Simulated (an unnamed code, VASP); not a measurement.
# SnPtSe2S2 (1T-PtSSe under 1T-SnSSe, AA'): VASP beside the unnamed code, part 2 of 2

Aim: how closely do two programs agree when they are given the same cell, functional and k mesh? Of the first pair: The structure shown is the start of the unnamed-code relaxation below; VASP solves that cell, so the two are compared at the walk's first step.

VASP 6.6.1 and the unnamed code.

So far: The structure; the unnamed code: relaxation, PBE with D3(BJ); VASP: single point, PBE with D3(BJ), start cell, pair 1.

### 3. VASP: single point, PBE with D3(BJ), start cell, pair 1 (continued)

Level of this step: PBE with D3(BJ); plane waves and PAW (Se, Pt, S, Sn_d) (VASP).

Numbers of over 12 decimals in the logs are rounded to 6 here.

From OUTCAR (step 3):

```text
ion  position               nearest neighbor table
   1  0.667  0.333  0.421-   3 2.48   3 2.48   3 2.48
   2  0.667  0.333  0.534-   6 2.44   6 2.44   6 2.44
   3  0.000  0.000  0.448-   4 2.33   4 2.33   4 2.33   1 2.48   1 2.48   1 2.48
   4  0.333  0.667  0.467-   3 2.33   3 2.33   3 2.33
   5  0.000  0.000  0.579-   6 2.33   6 2.33   6 2.33
   6  0.333  0.667  0.560-   5 2.33   5 2.33   5 2.33   2 2.44   2 2.44   2 2.44

  LATTYP: Found a hexagonal cell.
 ALAT       =     3.7225000000
 C/A-ratio  =    12.2015524513

 Subroutine GETGRP returns: Found  6 space group operations
 (whereof  6 operations were pure point group operations)

The static configuration has the point symmetry C_3v.

 Found     19 irreducible k-points:

   k-points           NKPTS =     19   k-points in BZ     NKDIM =     19   number of bands    NBANDS=     30

   dimension x,y,z NGX =    24 NGY =   24 NGZ =  300
   dimension x,y,z NGXF=    48 NGYF=   48 NGZF=  600

   ENCUT  =  400.0 eV  29.40 Ry    5.42 a.u.   6.07  6.07 74.07*2*pi/ulx,y,z

   NELECT =      48.0000    total number of electrons

 k-points in reciprocal lattice and weights: Automatic mesh
   0.00000000  0.00000000  0.00000000       0.007
   0.08333333  0.00000000  0.00000000       0.042
   0.16666667  0.00000000  0.00000000       0.042
   0.25000000  0.00000000  0.00000000       0.042
   0.33333333  0.00000000  0.00000000       0.042
   0.41666667  0.00000000  0.00000000       0.042
   0.50000000  0.00000000  0.00000000       0.021
   0.08333333  0.08333333  0.00000000       0.042
   0.16666667  0.08333333  0.00000000       0.083
[...]
0.33333333  0.25000000  0.00000000       0.083
   0.33333333  0.33333333  0.00000000       0.014

 dipolmoment           0.000000      0.000000      0.020910 electrons x Angstroem

 average (electrostatic) potential at core
       1 -61.3782       2 -60.5150       3 -77.5803       4 -94.6322       5 -94.1069
       6-110.0146

 E-fermi :  -2.1051

 k-point     1 :       0.0000    0.0000    0.0000
  band No.  band energies     occupation
    ...
     20      -4.3285      2.00000
     21      -4.1317      2.00000
     22      -3.5882      2.00000
     23      -3.5882      2.00000
     24      -3.3001      2.00000
     25      -1.2556      0.00000
     26       0.0648      0.00000
     27       0.1472      0.00000
     28       0.1472      0.00000
     29       1.4378      0.00000
    ...

 k-point     2 :       0.0833    0.0000    0.0000
  band No.  band energies     occupation
    ...
     20      -4.2339      2.00000
     21      -3.9117      2.00000
     22      -3.6570      2.00000
     23      -3.5991      2.00000
     24      -2.9349      2.00000
     25      -0.8485      0.00000
     26      -0.3142      0.00000
     27       0.0053      0.00000
     28       0.3011      0.00000
     29       1.3343      0.00000
    ...

 k-point     3 :       0.1667    0.0000    0.0000
  band No.  band energies     occupation
    ...
     20      -3.8540      2.00000
     21      -3.7364      2.00000
     22      -3.7093      2.00000
     23      -3.4705      2.00000
     24      -2.6828      1.99998
     25      -1.1598      0.00000
     26      -0.4034      0.00000
     27      -0.2295      0.00000
     28       0.6033      0.00000
     29       1.9752      0.00000
    ...

 Edisp (eV)   -2.03560

  Total      19.73613    19.73614    15.29989     0.00000     0.00000     0.00000
  in kB      58.01265    58.01266    44.97270     0.00000     0.00000     0.00000
  external pressure =       53.67 kB  Pullay stress =        0.00 kB

  energy-cutoff  :      400.00
  volume of cell :      545.07
      direct lattice vectors                 reciprocal lattice vectors
     3.722500000  0.000000000  0.000000000     0.268636669  0.155097432  0.000000000
    -1.861250000  3.223780000  0.000000000     0.000000000  0.310194864  0.000000000
     0.000000000  0.000000000 45.420279000     0.000000000  0.000000000  0.022016597

 POSITION                                       TOTAL-FORCE (eV/Angst)
 -----------------------------------------------------------------------------------
      1.86125      1.07459     19.10000         0.000000     -0.000000     -1.079684
      1.86125      1.07459     24.27241         0.000000      0.000000     -6.070584
      0.00000      0.00000     20.32798        -0.000000     -0.000000     -1.668693
     -0.00000      2.14919     21.22241        -0.000000     -0.000000      2.911473
      0.00000      0.00000     26.32028         0.000000     -0.000000      5.869332
     -0.00000      2.14919     25.42585        -0.000000     -0.000000      0.038156
 -----------------------------------------------------------------------------------
    total drift:                                0.000000     -0.000001      0.000178

  FREE ENERGIE OF THE ION-ELECTRON SYSTEM (eV)
  ---------------------------------------------------
  free  energy   TOTEN  =       -25.6234637165 eV

  energy  without entropy=      -25.6234544880  energy(sigma->0) =      -25.62345910

 vacuum level on the upper side and lower side of the slab         2.743         2.428

 total charge
# of ion       s       p       d       tot
------------------------------------------
    1        1.486   2.273   0.068   3.826
    2        1.481   2.535   0.058   4.075
    3        0.715   0.824   8.052   9.592
    4        1.351   2.311   0.000   3.662
    5        1.360   2.530   0.000   3.889
    6        1.041   1.393  10.336  12.769
--------------------------------------------------
tot          7.433  11.866  18.515  37.814

[... 3 further parts left out ...]
```

### 4. Differences

Known differences besides the potentials themselves: the unnamed code cuts the interaction across the vacuum, VASP repeats the sheet with a dipole correction (LDIPOL); the data sets hold 76 valence electrons in the unnamed code (on its default PAW (the set named soft_2) files) and 48 in VASP; the cutoff is 420 eV in the unnamed code and 400 eV in VASP. Total energies have different zeros and are not compared.

Forces (eV/Å; atoms numbered as in POSCAR):

```tsv
atom	unnamed code x, y, z	VASP x, y, z
Se1	0.000, 0.000, -1.082	0.000, 0.000, -1.080
Se2	0.000, 0.000, -6.051	0.000, 0.000, -6.071
Pt3	0.000, 0.000, -1.690	0.000, 0.000, -1.669
S4	0.000, 0.000, 2.937	0.000, 0.000, 2.911
S5	0.000, 0.000, 5.880	0.000, 0.000, 5.869
Sn6	0.000, 0.000, 0.007	0.000, 0.000, 0.038
```

The forces differ by 12 meV/Å r.m.s., which is 0.6 % of the r.m.s. force of 2.157 eV/Å (both taken over all components). Where the cell holds vacuum, a pressure given here is an average over it and none of the material.

### 5. The unnamed code: relaxation, PBE with D3(BJ)

This run makes the geometry at which the two programs are then compared.

The structure compared here is the end of the unnamed-code relaxation.

This is the run of step 2 again, met here at its other cell.

### 6. VASP: single point, PBE with D3(BJ), relaxed cell, pair 2

The same cell, functional, mesh and smearing now go to VASP, with its own data sets.

INCAR reads:

```
SYSTEM = SnPtSe2S2
PREC = Accurate
ENCUT = 400
EDIFF = 1E-06
NELM = 120
ISMEAR = -1
SIGMA = 0.05
LREAL = .FALSE.
ALGO = Normal
GGA = PE
IVDW = 12
NBANDS = 30
LASPH = .TRUE.
LORBIT = 11
LWAVE = .FALSE.
LCHARG = .FALSE.
ISIF = 2
LDIPOL = .TRUE.
IDIPOL = 3
DIPOL = 0.5 0.5 0.501
LVHAR = .TRUE.
GGA_COMPAT = .FALSE.
EFERMI = MIDGAP
NELMDL = -8
KPAR = 2
```

POSCAR reads:

```
SnPtSe2S2
1.0
    3.6913129478      0.0000000000      0.0000000000
   -1.8456564739      3.1967707861      0.0000000000
    0.0000000000      0.0000000000     45.4202786646
Se Pt S Sn
2 1 2 1
Direct
    0.6666666667      0.3333333333      0.4133541903
    0.6666666667      0.3333333333      0.5268290094
    0.0000000000      0.0000000000      0.4423492240
    0.3333333333      0.6666666667      0.4681225878
    0.0000000000      0.0000000000      0.5954367024
    0.3333333333      0.6666666667      0.5628930371
```

KPOINTS reads:

```
Automatic mesh
0
Gamma
12 12 1
0 0 0
```

PAW data sets: Se, Pt, S and Sn_d (PBE family, release 64).

The run is started by

```console
mpirun -np 2 vasp_std
```

Output:

```text
[... set-up lines as in an earlier step ...]
 entering main loop
       N       E                     dE             d eps       ncg     rms          rms(c)
DAV:   1     0.362481268070E+03    0.36248E+03   -0.16073E+04  1316   0.101E+03
DAV:   2     0.212390929535E+02   -0.34124E+03   -0.32913E+03  1564   0.232E+02
DAV:   3    -0.269958951080E+02   -0.48235E+02   -0.47474E+02  1430   0.104E+02
DAV:   4    -0.286740490603E+02   -0.16782E+01   -0.16590E+01  1520   0.234E+01
[...]
DAV:  24    -0.271939048970E+02   -0.72197E-05   -0.53735E-07   892   0.209E-03    0.124E-03
DAV:  25    -0.271939062895E+02   -0.13925E-05   -0.55929E-08   900   0.122E-03    0.547E-04
DAV:  26    -0.271939071963E+02   -0.90679E-06   -0.31960E-08   810   0.759E-04
   1 F= -.29159619E+02 E0= -.29159492E+02  d E =-.254744E-03
```

OUTCAR, selected parts (step 6):

```text
 Edisp (eV)   -1.96571

  Total      -0.13395    -0.13395    -0.05952     0.00000     0.00000     0.00000
  in kB      -0.40041    -0.40041    -0.17792     0.00000     0.00000     0.00000
  external pressure =       -0.33 kB  Pullay stress =        0.00 kB

 POSITION                                       TOTAL-FORCE (eV/Angst)
 -----------------------------------------------------------------------------------
      1.84566      1.06559     18.77466        -0.000000      0.000000      0.004426
      1.84566      1.06559     23.92872         0.000000     -0.000000     -0.011909
      0.00000      0.00000     20.09163         0.000000     -0.000000      0.022390
     -0.00000      2.13118     21.26226         0.000000     -0.000000     -0.029071
      0.00000      0.00000     27.04490         0.000000      0.000000     -0.000853
     -0.00000      2.13118     25.56676         0.000000      0.000000      0.015016
 -----------------------------------------------------------------------------------
    total drift:                               -0.000000     -0.000000     -0.000662

  FREE ENERGIE OF THE ION-ELECTRON SYSTEM (eV)
  ---------------------------------------------------
  free  energy   TOTEN  =       -29.1596189003 eV

  energy  without entropy=      -29.1593641560  energy(sigma->0) =      -29.15949153

[... 1 part as in an earlier step ...]

[... 2 further parts left out ...]
[key lines of the parts left out:]
E-fermi :  -2.5718
```

### 7. Comparison

What differs besides the data sets and the points named for the pairs above, as far as they apply: the data sets hold 76 valence electrons in the unnamed code (on its default PAW (the set named soft_2) files) and 48 in VASP. Total energies have different zeros and are not compared.

Compared:

```tsv
quantity	unnamed code	VASP	difference
gap on the k mesh (eV)	0.551	0.545	+0.006
```

The largest component of a force difference here is 30 meV/Å. A gap on the mesh is an upper bound, since the band edges may lie between its points; neither run holds spin-orbit coupling, which can move the band edges of a compound of Pt. Where the cell holds vacuum, a pressure given here is an average over it and none of the material.

### 8. Outcome

| Item | Value |
| --- | --- |
| r.m.s. force difference (single point, PBE with D3(BJ), start cell, pair 1) | 0.55 % of the r.m.s. force |
| difference in gap on the k mesh (single point, PBE with D3(BJ), relaxed cell, pair 2) | 0.0061 eV |
| r.m.s. force difference (single point, PBE with D3(BJ), relaxed cell, pair 2) | 10.0 meV/Å |

In words: The r.m.s. force difference is 10.0 meV/Å (single point, PBE with D3(BJ), relaxed cell, pair 2), within the 12 meV/Å picked in this series as the mark of a large difference. The data sets hold unlike numbers of valence electrons (76 in the unnamed code and 48 in VASP), so part of the differences may come from the potentials. Such differences can come from data sets, numerical settings and the points named under the comparisons, not from the functional's error against experiment.

[Lines on the potential files, build, host, timing and source positions are cut from VASP's logs without a mark.]

[Logs are printed without paths, hosts, clocks, repeated set-up lines and the standing remarks that a program may print on its own settings, such as how far it seeks lower states.]

[Hosts, paths, dates, database ids (printed as entryN), source tags and the programs' standing remarks are cut or masked in the printed files.]

[VASP runs that did not converge can be left out without a line of their own.]
